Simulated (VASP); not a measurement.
Output of a VASP run:

**OSZICAR**
```
       N       E                     dE             d eps       ncg     rms          rms(c)
DAV:   1     0.694049301242E+03    0.69405E+03   -0.30450E+04  1333   0.205E+03
DAV:   2     0.862733686559E+02   -0.60778E+03   -0.59190E+03  1406   0.549E+02
DAV:   3    -0.257482222068E+02   -0.11202E+03   -0.10741E+03  1526   0.171E+02
DAV:   4    -0.339414744349E+02   -0.81933E+01   -0.81261E+01  1592   0.483E+01
DAV:   5    -0.343009049702E+02   -0.35943E+00   -0.35872E+00  1764   0.942E+00    0.127E+01
DAV:   6    -0.333561518764E+02    0.94475E+00   -0.21005E+00  1830   0.199E+01    0.851E+00
DAV:   7    -0.333279138260E+02    0.28238E-01   -0.14273E+00  1429   0.542E+00    0.135E+00
DAV:   8    -0.333147185766E+02    0.13195E-01   -0.25885E-01  1670   0.488E+00    0.126E+00
DAV:   9    -0.333170975900E+02   -0.23790E-02   -0.26370E-02  1509   0.124E+00    0.287E-01
DAV:  10    -0.333163948867E+02    0.70270E-03   -0.42176E-03  1894   0.449E-01    0.230E-01
DAV:  11    -0.333167128604E+02   -0.31797E-03   -0.17522E-03  1453   0.235E-01    0.131E-01
DAV:  12    -0.333168000815E+02   -0.87221E-04   -0.14733E-04  1603   0.134E-01    0.191E-02
DAV:  13    -0.333168205957E+02   -0.20514E-04   -0.44125E-05  1629   0.379E-02    0.166E-02
DAV:  14    -0.333168241508E+02   -0.35552E-05   -0.75171E-06  1342   0.164E-02    0.391E-03
DAV:  15    -0.333168245111E+02   -0.36022E-06   -0.76073E-07   940   0.614E-03
   1 F= -.33316825E+02 E0= -.33316825E+02  d E =-.412202E-13
```

OUTCAR:
```
------------------------ aborting loop because EDIFF is reached ----------------------------------------
  FORCE on cell =-STRESS in cart. coord.  units (eV):
  Direction    XX          YY          ZZ          XY          YZ          ZX
  --------------------------------------------------------------------------------------
  Total       -0.0207844     -0.0207844      0.0525497     -0.0000000      0.0000000      0.0000000
  in kB       -0.1738964     -0.1738964      0.4396672     -0.0000000      0.0000000      0.0000000
  external PRESSURE =       0.0306248 kB  Pullay stress =       0.0000000 kB
  volume of cell :      191.49
      direct lattice vectors                 reciprocal lattice vectors
     3.626919465  0.000000000  0.000000000     0.275716075  0.159184757  0.000000000
    -1.813459732  3.141004266  0.000000000     0.000000000  0.318369513  0.000000000
     0.000000000  0.000000000 16.809331354     0.000000000  0.000000000  0.059490766
  FREE ENERGIE OF THE ION-ELECTRON SYSTEM (eV)
  ---------------------------------------------------
  free  energy   TOTEN  =       -33.3168245111 eV

  energy  without entropy=      -33.3168245111  energy(sigma->0) =      -33.31682451
```
(Selected blocks of OUTCAR.)

POSCAR:
```
GaS
1
    3.6269194647    -0.0000000000     0.0000000000
   -1.8134597323     3.1410042665    -0.0000000000
    0.0000000000    -0.0000000000    16.8093313544
Ga S
4 4
Direct
  0.3333330000   0.6666670000   0.1765490213
  0.6666670000   0.3333330000   0.6765490213
  0.6666670000   0.3333330000   0.8234509787
  0.3333330000   0.6666670000   0.3234509787
  0.3333330000   0.6666670000   0.6120958741
  0.6666670000   0.3333330000   0.1120958741
  0.6666670000   0.3333330000   0.3879041259
  0.3333330000   0.6666670000   0.8879041259
```

Task: Write an INCAR and KPOINTS that could have produced this output.

Result: One answer among several that fit: the input of the run itself, PBE GGA, plane waves, VASP's PBE PAW potentials (set 64).

**INCAR**
```
# general
SYSTEM  = GaS
PREC    = Accurate
ENCUT   = 400
LREAL   = F
LASPH   = T

# electronic loop
EDIFF   = 1E-6
NELM    = 100
ALGO    = Normal
LMAXMIX = 4

# smearing
ISMEAR  = 0
SIGMA   = 0.05

# functional
GGA     = PE

# output
LWAVE   = F
LCHARG  = T
```

KPOINTS:
```
Automatic
0
Gamma
 6 6 2
```

POTCAR, in this order: Ga_d S (PBE.64 set). Program: vasp_std.

Without a dispersion term in the relaxation, distances and binding between the weakly bound layers, chains or molecules are unreliable, and so is what depends on them.

The structure was generated: GaS was put into the beta-GaS type (P6_3/mmc), which need not be its known phase. It was relaxed first, which changed the volume by +11 %.
